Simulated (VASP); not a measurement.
# LiMnSO (Pmmn) in VASP: relaxation of cell and atoms with PBEsol

Aim: the relaxation of cell and atoms of LiMnSO with PBEsol.

Everything below comes from runs of VASP 6.6.1. Logs are shortened: lines on timing, memory, paths and dates and some standing lists are left out, and cuts for length are marked.

**1. The cell of the first run**

The structure is orthorhombic, space group Pmmn (No. 59). Conventional cell: a = 3.176 Å, b = 5.117 Å, c = 6.504 Å, α = 90.00°, β = 90.00°, γ = 90.00°. Mn (site symmetry mm2) has 2 S at 2.17 Å and 4 O at 2.19 to 2.57 Å within 2.9 Å. S (site symmetry mm2) has 2 Mn at 2.17 Å and 4 Li at 2.27 to 2.57 Å and 1 O at 2.98 Å within 3.0 Å. Within 3.0 Å of O (site symmetry mm2) lie 4 Mn at 2.19 to 2.57 Å and 2 Li at 2.48 Å and 1 S at 2.98 Å. Within 3.5 Å of Li (site symmetry mm2) lie 4 S at 2.27 to 2.57 Å and 2 O at 2.48 Å and 6 Mn at 3.09 to 3.45 Å and 6 Li at 3.18 to 3.33 Å.

**2. Relaxation of cell and atoms, PBEsol, collinear spin, ferromagnetic start**

INCAR

```
PREC = Accurate
ENCUT = 600
EDIFF = 1E-6
ISMEAR = -1
SIGMA = 0.05
LREAL = F
LASPH = T
NELM = 150
ALGO = Normal
ISIF = 3
LWAVE = F
LCHARG = F
ISPIN = 2
MAGMOM = 4 4 0 0 0 0 0 0
LORBIT = 11
LMAXMIX = 4
GGA = PS
IBRION = 2
NSW = 90
EDIFFG = -0.015
KPAR = 4
```

KPOINTS

```
regular mesh
0
Gamma
  8 5 4
```

POSCAR

```
LiMnSO
1.0
    3.1760000000      0.0000000000      0.0000000000
    0.0000000000      5.1170000000      0.0000000000
    0.0000000000      0.0000000000      6.5040000000
Mn S O Li
2 2 2 2
Direct
    0.5000000000      0.5000000000      0.3669000000
    0.0000000000      0.0000000000      0.6331000000
    0.5000000000      0.0000000000      0.8596000000
    0.0000000000      0.5000000000      0.1404000000
    0.5000000000      0.0000000000      0.4013000000
    0.0000000000      0.5000000000      0.5987000000
    0.5000000000      0.5000000000      0.8911000000
    0.0000000000      0.0000000000      0.1089000000
```

Potentials or basis: VASP PAW PBE potentials, release 64 (Mn_pv, S, O, Li_sv).

On the command line:

```sh
> cat potpaw_PBE.64/Mn_pv/POTCAR potpaw_PBE.64/S/POTCAR potpaw_PBE.64/O/POTCAR potpaw_PBE.64/Li_sv/POTCAR > POTCAR
> mpirun -np 4 vasp_std > vasp.out
```

OUTCAR:

```text
PREC = Accurate
   ENCUT = 600
   EDIFF = 1E-6
   ISMEAR = -1
   LREAL = F
   LASPH = T
   NELM = 150
   ISIF = 3
   ISPIN = 2
   LORBIT = 11
   GGA = PS
   IBRION = 2
   NSW = 90
   EDIFFG = -0.015

 ion  position               nearest neighbor table
   1  0.500  0.500  0.367-   4 2.17   4 2.17   6 2.19   6 2.19   5 2.57   5 2.57
   2  0.000  0.000  0.633-   3 2.17   3 2.17   5 2.19   5 2.19   6 2.57   6 2.57
   3  0.500  0.000  0.860-   2 2.17   2 2.17   8 2.27   8 2.27   7 2.57   7 2.57
   4  0.000  0.500  0.140-   1 2.17   1 2.17   7 2.27   7 2.27   8 2.57   8 2.57
   5  0.500  0.000  0.401-   2 2.19   2 2.19   1 2.57   1 2.57
   6  0.000  0.500  0.599-   1 2.19   1 2.19   2 2.57   2 2.57
   7  0.500  0.500  0.891-   4 2.27   4 2.27   3 2.57   3 2.57
   8  0.000  0.000  0.109-   3 2.27   3 2.27   4 2.57   4 2.57

  LATTYP: Found a simple orthorhombic cell.
 ALAT       =     3.1760000000
 B/A-ratio  =     1.6111460957
 C/A-ratio  =     2.0478589421

  Lattice vectors:

 A1 = (   3.1760000000,   0.0000000000,   0.0000000000)
 A2 = (   0.0000000000,   5.1170000000,   0.0000000000)
 A3 = (   0.0000000000,   0.0000000000,   6.5040000000)

Analysis of symmetry for initial positions (statically):
=====================================================================
 Subroutine PRICEL returns:
 Original cell was already a primitive cell.

 Routine SETGRP: Setting up the symmetry group for a
 simple orthorhombic supercell.

 Subroutine GETGRP returns: Found  8 space group operations
 (whereof  4 operations were pure point group operations)
 out of a pool of  8 trial point group operations.

The static configuration has the point symmetry C_2v.
 The point group associated with its full space group is D_2h.

Analysis of symmetry for dynamics (positions and initial velocities):
=====================================================================
 Subroutine PRICEL returns:
 Original cell was already a primitive cell.

 Routine SETGRP: Setting up the symmetry group for a
 simple orthorhombic supercell.

 Subroutine GETGRP returns: Found  8 space group operations
 (whereof  4 operations were pure point group operations)
 out of a pool of  8 trial point group operations.

The dynamic configuration has the point symmetry C_2v.
 The point group associated with its full space group is D_2h.

Analysis of structural, dynamic, and magnetic symmetry:
=====================================================================
 Subroutine PRICEL returns:
 Original cell was already a primitive cell.

 Routine SETGRP: Setting up the symmetry group for a
 simple orthorhombic supercell.

 Subroutine GETGRP returns: Found  8 space group operations
 (whereof  4 operations were pure point group operations)
 out of a pool of  8 trial point group operations.

The overall configuration has the point symmetry C_2v.
 The point group associated with its full space group is D_2h.

 Subroutine INISYM returns: Found  8 space group operations
 (whereof  4 operations are pure point group operations),
 and found     1 'primitive' translations

----------------------------------------------------------------------------------------

                                     Primitive cell

  volume of cell :     105.7004

  direct lattice vectors                    reciprocal lattice vectors
     3.176000000  0.000000000  0.000000000     0.314861461  0.000000000  0.000000000
     0.000000000  5.117000000  0.000000000     0.000000000  0.195427008  0.000000000
     0.000000000  0.000000000  6.504000000     0.000000000  0.000000000  0.153751538

  length of vectors
     3.176000000  5.117000000  6.504000000     0.314861461  0.195427008  0.153751538

  position of ions in fractional coordinates (direct lattice)
     0.500000000  0.500000000  0.366900000
     0.000000000  0.000000000  0.633100000
     0.500000000  0.000000000  0.859600000
     0.000000000  0.500000000  0.140400000
     0.500000000  0.000000000  0.401300000
     0.000000000  0.500000000  0.598700000
     0.500000000  0.500000000  0.891100000
     0.000000000  0.000000000  0.108900000

  ion indices of the primitive-cell ions
   primitive index   ion index
                 1           1
                 2           2
                 3           3
                 4           4
                 5           5
                 6           6
                 7           7
                 8           8

----------------------------------------------------------------------------------------

 KPOINTS: regular mesh

Automatic generation of k-mesh.
 Grid dimensions read from file:
 generate k-points for:    8    5    4

 Generating k-lattice:

  Cartesian coordinates                     Fractional coordinates (reciprocal lattice)
     0.039357683  0.000000000  0.000000000     0.125000000  0.000000000  0.000000000
     0.000000000  0.039085402  0.000000000     0.000000000  0.200000000  0.000000000
     0.000000000  0.000000000  0.038437884     0.000000000  0.000000000  0.250000000

  Length of vectors
     0.039357683  0.039085402  0.038437884

  Shift w.r.t. Gamma in fractional coordinates (k-lattice)
     0.000000000  0.000000000  0.000000000

 Subroutine IBZKPT returns following result:
 ===========================================

 Found     45 irreducible k-points:

 Following reciprocal coordinates:
            Coordinates               Weight
  0.000000  0.000000  0.000000      1.000000
  0.125000  0.000000  0.000000      2.000000
  0.250000  0.000000  0.000000      2.000000
  0.375000  0.000000  0.000000      2.000000
  0.500000  0.000000  0.000000      1.000000
  0.000000  0.200000  0.000000      2.000000
[... 16 lines left out ...]
  0.250000  0.200000  0.250000      8.000000
  0.375000  0.200000  0.250000      8.000000
 [... further k-points ...]
   k-points           NKPTS =     45   k-points in BZ     NKDIM =     45   number of bands    NBANDS=     37
   number of dos      NEDOS =    301   number of ions     NIONS =      8
   total plane-waves  NPLWV =  63504
   dimension x,y,z NGX =    28 NGY =   42 NGZ =   54
   dimension x,y,z NGXF=    56 NGYF=   84 NGZF=  108
   ions per type =               2   2   2   2
   NGX,Y,Z   is equivalent  to a cutoff of  14.66, 13.65, 13.80 a.u.
   NGXF,Y,Z  is equivalent  to a cutoff of  29.31, 27.29, 27.61 a.u.
 SYSTEM =  unknown system
   PREC   = accura    normal or accurate (medium, high low for compatibility)
   ISTART =      0    job   : 0-new  1-cont  2-samecut
   ICHARG =      2    charge: 1-file 2-atom 10-const
   ISPIN  =      2    spin polarized calculation?
   LNONCOLLINEAR =      F non collinear calculations
   LSORBIT =      F    spin-orbit coupling
   LASPH  =      T    aspherical Exc in radial PAW
   ENCUT  =  600.0 eV  44.10 Ry    6.64 a.u.   6.34 10.22 12.99*2*pi/ulx,y,z
   NELM   =    150;   NELMIN=  2; NELMDL= -5     # of ELM steps
   EDIFF  = 0.1E-05   stopping-criterion for ELM
   LREAL  =      F    real-space projection
   EDIFFG = -.1E-01   stopping-criterion for IOM
   NSW    =     90    number of steps for IOM
   IBRION =      2    ionic relax: 0-MD 1-quasi-New 2-CG
   NFREE  =      1    steps in history (QN), initial steepest desc. (CG)
   ISIF   =      3    stress and relaxation
   ISYM   =      2    0-nonsym 1-usesym 2-fastsym
   POTIM  = 0.5000    time-step for ionic-motion
   TEBEG  =    0.0;   TEEND  =   0.0 temperature during run
   PSTRESS=    0.0 pullay stress
   NELECT =      56.0000    total number of electrons
   NUPDOWN=      -1.0000    fix difference up-down
   EMIN   =  10.00;   EMAX   =-10.00  energy-range for DOS
   EFERMI =   0.00;   METHOD = LEGACY
   ISMEAR =    -1;   SIGMA  =   0.05  broadening in eV -4-tet -1-fermi 0-gaus
   EFERMI_NEDOS =   21; number of points for ismear=-14 and -15
   IALGO  =     38    algorithm
   IMIX   =      4    mixing-type and parameters
     AMIX     =   0.40;   BMIX     =  1.00
     AMIX_MAG =   1.60;   BMIX_MAG =  1.00
  volume/ion in A,a.u.               =      13.21        89.16
  Fermi-wavevector in a.u.,A,eV,Ry     =   1.324683  2.503288 23.875307  1.754786
  Thomas-Fermi vector in A             =   2.454200
   LORBIT       =     11    0 simple, 1 ext, 2 COOP (PROOUT), +10 PAW based schemes
   GGA     = PS    functional components
   LHFCALC =     F    Hartree Fock is set to
   AEXX    =    0.0000 exact exchange contribution
   IVDW    =     0    specifies the selected vdW correction
   LEPSILON=     F    determine dielectric tensor
   LRPA    =     F    only Hartree local field effects (RPA)
 conjugate gradient relaxation of ions
 spin polarized calculation
  energy-cutoff  :      600.00
  volume of cell :      105.70
 maximum number of plane-waves:      3546
 NGX is ok and might be reduce to    28
   NGX = 13   NGY = 21   NGZ = 25

--------------------------------------- Ionic step        1  -------------------------------------------

 number of electron      55.9999973 magnetization       7.9931420

 Free energy of the ion-electron system (eV)
  ---------------------------------------------------
  ext. energy  EPLUGINS =         0.00000000
  ---------------------------------------------------
  free energy    TOTEN  =       -50.51584102 eV

  energy without entropy =      -50.51187612  energy(sigma->0) =      -50.51385857

------------------------ aborting loop because EDIFF is reached ----------------------------------------

  FORCE on cell =-STRESS in cart. coord.  units (eV):
  Direction    XX          YY          ZZ          XY          YZ          ZX
  --------------------------------------------------------------------------------------
  -------------------------------------------------------------------------------------
  Total       -0.9969955     -5.1124784     -0.7876442      0.0000000      0.0000000      0.0000000
  in kB      -15.1121883    -77.4935630    -11.9388973      0.0000000      0.0000000      0.0000000
  external PRESSURE =     -34.8482162 kB  Pullay stress =       0.0000000 kB
[... 107 lines left out ...]
  FREE ENERGIE OF THE ION-ELECTRON SYSTEM (eV)
  ---------------------------------------------------
  free  energy   TOTEN  =       -51.9298520098 eV

  energy  without entropy=      -51.9278809793  energy(sigma->0) =      -51.92886649

[... ionic steps 4 to 32 ...]

--------------------------------------- Ionic step       33  -------------------------------------------

 number of electron      56.0000010 magnetization       7.9985495

------------------------ aborting loop because EDIFF is reached ----------------------------------------
[... 79 lines left out ...]
--------------------------------------- Ionic step       35  -------------------------------------------

 number of electron      56.0000010 magnetization       7.9985818

 Free energy of the ion-electron system (eV)
  ---------------------------------------------------
  ext. energy  EPLUGINS =         0.00000000
  ---------------------------------------------------
  free energy    TOTEN  =       -52.62753047 eV

  energy without entropy =      -52.62698798  energy(sigma->0) =      -52.62725922

 E-fermi :   5.5784     XC(G=0): -10.7201

 val. band max:        5.3307648625   @ k =   0.0000   0.4000   0.0000
 cond. band min:       5.7565542051   @ k =   0.0000   0.0000   0.0000
 fundamental gap:      0.4257893426
 Fermi energy:         5.5783781731

 spin component 1

 k-point     1 :       0.0000    0.0000    0.0000
  band No.  band energies     occupation
      1     -44.8523      1.00000
      2     -44.8460      1.00000
      3     -44.8360      1.00000
      4     -44.8290      1.00000
      5     -44.7769      1.00000
      6     -44.7522      1.00000
[... 949 lines left out ...]
     36      10.9602      0.00000
     37      11.4234      0.00000

 [... further k-points ...]

 spin component 2

 k-point     1 :       0.0000    0.0000    0.0000
  band No.  band energies     occupation
      1     -41.1986      1.00000
      2     -41.1911      1.00000
      3     -41.1566      1.00000
      4     -41.1483      1.00000
      5     -40.5275      1.00000
      6     -40.4970      1.00000
[... 949 lines left out ...]
     36      11.5526      0.00000
     37      11.8447      0.00000

 [... further k-points ...]
[... 5 lines left out ...]
  --------------------------------------------------------------------------------------
  -------------------------------------------------------------------------------------
  Total       -0.0230555      0.0284960      0.0365735      0.0000000      0.0000000      0.0000000
  in kB       -0.3673956      0.4540916      0.5828085      0.0000000      0.0000000      0.0000000
  external PRESSURE =       0.2231682 kB  Pullay stress =       0.0000000 kB
[... 23 lines left out ...]
  FREE ENERGIE OF THE ION-ELECTRON SYSTEM (eV)
  ---------------------------------------------------
  free  energy   TOTEN  =       -52.6275304653 eV

  energy  without entropy=      -52.6269879829  energy(sigma->0) =      -52.62725922

 reached required accuracy - stopping structural energy minimisation

 total charge

# of ion       s       p       d       tot
------------------------------------------
    1        0.295   6.311   4.952  11.558
    2        0.295   6.311   4.952  11.558
    3        1.337   2.407   0.000   3.743
    4        1.337   2.407   0.000   3.743
    5        1.551   3.419   0.000   4.970
    6        1.551   3.419   0.000   4.970
    7        2.016   0.053   0.000   2.069
    8        2.016   0.053   0.000   2.069
--------------------------------------------------
tot         10.396  24.379   9.905  44.680

 magnetization (x)

# of ion       s       p       d       tot
------------------------------------------
    1        0.039   0.030   3.545   3.615
    2        0.039   0.030   3.545   3.615
    3       -0.000  -0.023   0.000  -0.023
    4       -0.000  -0.023   0.000  -0.023
    5        0.012   0.167   0.000   0.179
    6        0.012   0.167   0.000   0.179
    7        0.001   0.000   0.000   0.002
    8        0.001   0.000   0.000   0.002
--------------------------------------------------
tot          0.105   0.349   7.090   7.544
```

Run time: 24 min. Hardware: 4 MPI ranks of Intel Xeon 6975P-C (Granite Rapids), shared host; peak memory 0.54 GiB.

Results:

```
Free energy                                           : -52.6275 eV
Relaxed volume                                        : 12.57 Å³/atom
Relaxed cell                                          : a = 3.004 Å, b = 4.923 Å, c = 6.798 Å, α = 90.00°, β = 90.00°, γ = 90.00°
Space group after relaxing (to 0.1 Å)                 : Pmmn (No. 59)
Energy gained by relaxing                             : 264.0 meV/atom
Ionic steps                                           : 35
Pressure after relaxing                               : 0.0 GPa
Largest force after relaxing                          : 0.012 eV/Å
Band gap on the k mesh                                : 0.43 eV (least direct gap 0.62 eV)
Net moment                                            : 8.00 μB per cell
Site moments                                          : Mn +3.62; S -0.02; O +0.18; Li +0.00 μB
Valence electrons inside the program's atomic spheres : Mn 11.56; S 3.74; O 4.97; Li 2.07
```

Forces on the atoms (eV/Å):
```
Mn   0.000  0.000  0.012
Mn   0.000  0.000 -0.012
S    0.000  0.000  0.008
S    0.000  0.000 -0.008
O    0.000  0.000  0.008
O    0.000  0.000 -0.008
Li   0.000  0.000 -0.008
Li   0.000  0.000  0.008
```

The path:
| step | energy change (eV) | largest force (eV/Å) | pressure (GPa) | volume (Å³) |
| --- | --- | --- | --- | --- |
| 1 | 0.0000 | 4.3869 | -3.48 | 105.70 |
| 2 | -1.4130 | 1.4739 | -2.55 | 101.34 |
| 3 | -1.4140 | 1.5205 | -2.42 | 101.23 |
| 4 | -1.6553 | 0.7558 | 3.49 | 97.78 |
| 5 | -1.6585 | 0.8316 | 4.37 | 97.34 |
| 6 | -1.8507 | 0.5132 | 1.41 | 99.70 |
| 7 | -1.8697 | 0.7479 | 0.39 | 100.77 |
| 8 | -1.9345 | 0.3719 | -1.63 | 102.25 |
| 9 | -1.9350 | 0.3653 | -1.83 | 102.38 |
| 10 | -1.9720 | 0.4234 | 0.22 | 100.91 |
| 11 | -1.9752 | 0.5677 | 1.27 | 100.27 |
| 12 | -2.0045 | 0.3846 | 1.53 | 100.08 |
| 13 | -2.0476 | 0.5799 | 2.59 | 99.49 |
| 14 | -2.0821 | 0.2252 | 0.23 | 100.96 |
| 15 | -2.0837 | 0.2621 | -0.32 | 101.35 |
| 16 | -2.0890 | 0.1701 | -0.19 | 101.28 |
| 17 | -2.0913 | 0.2616 | -0.05 | 101.19 |
| 18 | -2.0960 | 0.1900 | 0.07 | 101.09 |
| 19 | -2.1009 | 0.2258 | 0.54 | 100.83 |
| 20 | -2.1038 | 0.1792 | 0.28 | 100.96 |
| 21 | -2.1073 | 0.0626 | -0.51 | 101.31 |
| 22 | -2.1090 | 0.0209 | -0.39 | 101.08 |
| 23 | -2.1101 | 0.0543 | -0.18 | 100.76 |
| 24 | -2.1102 | 0.0716 | -0.12 | 100.68 |
| 25 | -2.1107 | 0.0251 | 0.04 | 100.50 |
| 26 | -2.1106 | 0.0615 | 0.22 | 100.25 |
| 27 | -2.1108 | 0.0275 | 0.13 | 100.39 |
| 28 | -2.1110 | 0.0274 | 0.03 | 100.43 |
| 29 | -2.1110 | 0.0310 | -0.07 | 100.47 |
| 30 | -2.1112 | 0.0264 | -0.08 | 100.44 |
| 31 | -2.1114 | 0.0372 | 0.06 | 100.37 |
| 32 | -2.1114 | 0.0306 | 0.03 | 100.38 |
| 33 | -2.1115 | 0.0074 | 0.14 | 100.38 |
| 34 | -2.1115 | 0.0157 | 0.12 | 100.39 |
| 35 | -2.1117 | 0.0118 | 0.02 | 100.54 |

Final structure:
```yaml
crystal:
  lattice:
    - [3.00430, 0.00000, 0.00000]
    - [0.00000, 4.92311, 0.00000]
    - [0.00000, 0.00000, 6.79779]
  atoms:
    - { symbol: Mn, position: [0.50000, 0.50000, 0.39409] }
    - { symbol: Mn, position: [0.00000, 0.00000, 0.60591] }
    - { symbol: S, position: [0.50000, 0.00000, 0.85357] }
    - { symbol: S, position: [0.00000, 0.50000, 0.14643] }
    - { symbol: O, position: [0.50000, 0.00000, 0.41631] }
    - { symbol: O, position: [0.00000, 0.50000, 0.58369] }
    - { symbol: Li, position: [0.50000, 0.50000, 0.79624] }
    - { symbol: Li, position: [0.00000, 0.00000, 0.20376] }
```

Levels at points of the mesh, in eV from the valence-band top:
Spin up:
| k point | band 30 | band 31 | band 32 | band 33 | band 34 | band 35 |
| --- | --- | --- | --- | --- | --- | --- |
| (0.00, 0.00, 0.00) | -1.38 | -1.03 | -0.91 | 2.08 | 2.33 | 3.97 |
| (0.50, 0.00, 0.00) | -1.50 | -1.04 | -1.04 | 1.61 | 1.61 | 4.87 |
| (0.00, 0.00, 0.50) | -1.45 | -1.11 | -0.43 | 1.82 | 2.49 | 4.41 |
| (0.50, 0.00, 0.50) | -1.50 | -0.98 | -0.98 | 1.22 | 1.22 | 4.94 |
Spin down:
```
           k point  band 22  band 23  band 24  band 25  band 26  band 27
(0.00, 0.00, 0.00)    -1.57    -1.04    -0.39     0.43     0.55     1.06
(0.50, 0.00, 0.00)    -2.86    -2.15    -2.15     0.45     0.45     1.51
(0.00, 0.00, 0.50)    -2.22    -0.78    -0.60     0.63     0.67     1.07
(0.50, 0.00, 0.50)    -3.02    -2.27    -2.27     0.69     0.69     1.52
```

Caveat: the cutoff is under 1.25 times the usual one of these potentials, so pressure, stress and relaxed cells hold a basis-set (Pulay) error; the PAW data sets were made with another functional, which shifts forces and pressure a little; an odd mesh through Γ misses points on the zone boundary, where band edges can lie; only a ferromagnetic start was run, and an antiferromagnetic order may lie lower in energy.
